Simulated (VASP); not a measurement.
Calculation: PBEsol GGA, VASP's PBE PAW potentials (set 64) (plane waves; VASP).

VASP input:

File POSCAR:
```
Cu3Au
1
    3.7127933651     0.0000000000     0.0000000000
   -0.0000000000     3.7127933651     0.0000000000
    0.0000000000    -0.0000000000     3.7127933651
Cu Au
3 1
Direct
  0.0000000000   0.5000000000   0.5000000000
  0.5000000000   0.0000000000   0.5000000000
  0.5000000000   0.5000000000   0.0000000000
  0.0000000000   0.0000000000   0.0000000000
```

**INCAR**
```
SYSTEM=Cu3Au
PREC=Accurate; ENCUT=480; LREAL=.False.
LASPH=.True.
EDIFF=1E-6; NELM=100; ALGO=Normal
LMAXMIX=6
ISMEAR=1; SIGMA=0.1
GGA=PS
IBRION=2; NSW=60; ISIF=3
EDIFFG=-0.02
LWAVE=.False.; LCHARG=.False.
```

KPOINTS:
```
Automatic mesh
0
Gamma
8 8 8
0 0 0
```

POTCAR, in this order: Cu Au (PBE.64 set). Program: vasp_std.

The run wrote:

File OSZICAR:
```
       N       E                     dE             d eps       ncg     rms          rms(c)
DAV:   1     0.344202920968E+03    0.34420E+03   -0.19752E+04  1876   0.258E+03
DAV:   2     0.128485025507E+02   -0.33135E+03   -0.32277E+03  1832   0.433E+02
DAV:   3    -0.192718020044E+02   -0.32120E+02   -0.30789E+02  2360   0.171E+02
DAV:   4    -0.202884840478E+02   -0.10167E+01   -0.10102E+01  2546   0.344E+01
DAV:   5    -0.202996674435E+02   -0.11183E-01   -0.11177E-01  2678   0.316E+00    0.175E+01
DAV:   6    -0.184506769679E+02    0.18490E+01   -0.33032E+01  2086   0.131E+02    0.806E+00
DAV:   7    -0.170661081832E+02    0.13846E+01   -0.85082E+00  2266   0.958E+01    0.521E+00
DAV:   8    -0.170629838229E+02    0.31244E-02   -0.57282E-01  2528   0.875E+00    0.347E+00
DAV:   9    -0.170673344169E+02   -0.43506E-02   -0.37798E-01  2796   0.147E+01    0.219E+00
DAV:  10    -0.170300057894E+02    0.37329E-01   -0.17900E-01  2952   0.115E+01    0.168E-01
DAV:  11    -0.170311675948E+02   -0.11618E-02   -0.16020E-02  2550   0.137E+00    0.242E-01
DAV:  12    -0.170309842550E+02    0.18334E-03   -0.36453E-04  2794   0.260E-01    0.945E-02
DAV:  13    -0.170309388293E+02    0.45426E-04   -0.23599E-04  2732   0.173E-01    0.140E-02
DAV:  14    -0.170309394650E+02   -0.63569E-06   -0.16854E-05  1972   0.469E-02    0.106E-02
DAV:  15    -0.170309394997E+02   -0.34693E-07   -0.25779E-07  1010   0.107E-02
   1 F= -.17030939E+02 E0= -.17030101E+02  d E =-.170309E+02
       N       E                     dE             d eps       ncg     rms          rms(c)
DAV:   1    -0.170694727207E+02   -0.38533E-01   -0.62963E-01  2026   0.149E+01    0.156E+00
DAV:   2    -0.170438045516E+02    0.25668E-01   -0.31487E-01  1954   0.135E+01    0.682E-01
DAV:   3    -0.170319743266E+02    0.11830E-01   -0.72958E-02  2058   0.768E+00    0.343E-01
DAV:   4    -0.170311884290E+02    0.78590E-03   -0.29991E-03  2752   0.101E+00    0.238E-01
DAV:   5    -0.170308236890E+02    0.36474E-03   -0.15420E-03  2872   0.937E-01    0.926E-02
DAV:   6    -0.170307422430E+02    0.81446E-04   -0.28854E-04  2806   0.311E-01    0.361E-02
DAV:   7    -0.170307369796E+02    0.52634E-05   -0.83156E-05  2806   0.134E-01    0.789E-03
DAV:   8    -0.170307373248E+02   -0.34521E-06   -0.77965E-06  1888   0.323E-02
   2 F= -.17030737E+02 E0= -.17029973E+02  d E =0.202175E-03
       N       E                     dE             d eps       ncg     rms          rms(c)
DAV:   1    -0.170455885642E+02   -0.14852E-01   -0.22969E-01  2016   0.893E+00    0.965E-01
DAV:   2    -0.170365112502E+02    0.90773E-02   -0.12285E-01  1978   0.837E+00    0.440E-01
DAV:   3    -0.170315646832E+02    0.49466E-02   -0.29015E-02  2038   0.496E+00    0.200E-01
DAV:   4    -0.170313318247E+02    0.23286E-03   -0.12215E-03  2772   0.565E-01    0.147E-01
DAV:   5    -0.170312018344E+02    0.12999E-03   -0.59060E-04  2862   0.577E-01    0.543E-02
DAV:   6    -0.170311698082E+02    0.32026E-04   -0.10316E-04  2796   0.187E-01    0.243E-02
DAV:   7    -0.170311662899E+02    0.35183E-05   -0.32643E-05  2784   0.854E-02    0.430E-03
DAV:   8    -0.170311659262E+02    0.36370E-06   -0.27948E-06  1280   0.187E-02
   3 F= -.17031166E+02 E0= -.17030357E+02  d E =-.226427E-03
```

**OUTCAR**
```
------------------------ aborting loop because EDIFF is reached ----------------------------------------
  FORCE on cell =-STRESS in cart. coord.  units (eV):
  Direction    XX          YY          ZZ          XY          YZ          ZX
  --------------------------------------------------------------------------------------
  Total        0.0029256      0.0029256      0.0029256      0.0000000     -0.0000000      0.0000000
  in kB        0.0913383      0.0913383      0.0913383      0.0000000     -0.0000000      0.0000000
  external PRESSURE =       0.0913383 kB  Pullay stress =       0.0000000 kB
  volume of cell :       51.32
      direct lattice vectors                 reciprocal lattice vectors
     3.716149827  0.000000000 -0.000000000     0.269095716  0.000000000  0.000000000
    -0.000000000  3.716149827  0.000000000    -0.000000000  0.269095716  0.000000000
    -0.000000000 -0.000000000  3.716149827     0.000000000 -0.000000000  0.269095716
  FREE ENERGIE OF THE ION-ELECTRON SYSTEM (eV)
  ---------------------------------------------------
  free  energy   TOTEN  =       -17.0311659262 eV

  energy  without entropy=      -17.0287402914  energy(sigma->0) =      -17.03035738

 reached required accuracy - stopping structural energy minimisation
```
(Selected blocks of OUTCAR.)

### CONTCAR
```
Cu3Au
   1.00000000000000
     3.7161498274931182    0.0000000000000000   -0.0000000000000000
    -0.0000000000000000    3.7161498274931182    0.0000000000000000
    -0.0000000000000000   -0.0000000000000000    3.7161498274931182
  Cu              Au
     3     1
Direct
     0.0000000000000000    0.5000000000000000    0.5000000000000000
     0.5000000000000000    0.0000000000000000    0.5000000000000000
     0.5000000000000000    0.5000000000000000    0.0000000000000000
     0.0000000000000000    0.0000000000000000    0.0000000000000000
```

The compound is Cu3Au in the L1_2 structure. This run relaxes it. Symmetry was kept, so distortions that lower it aren't found. The start is the result of an earlier pass.
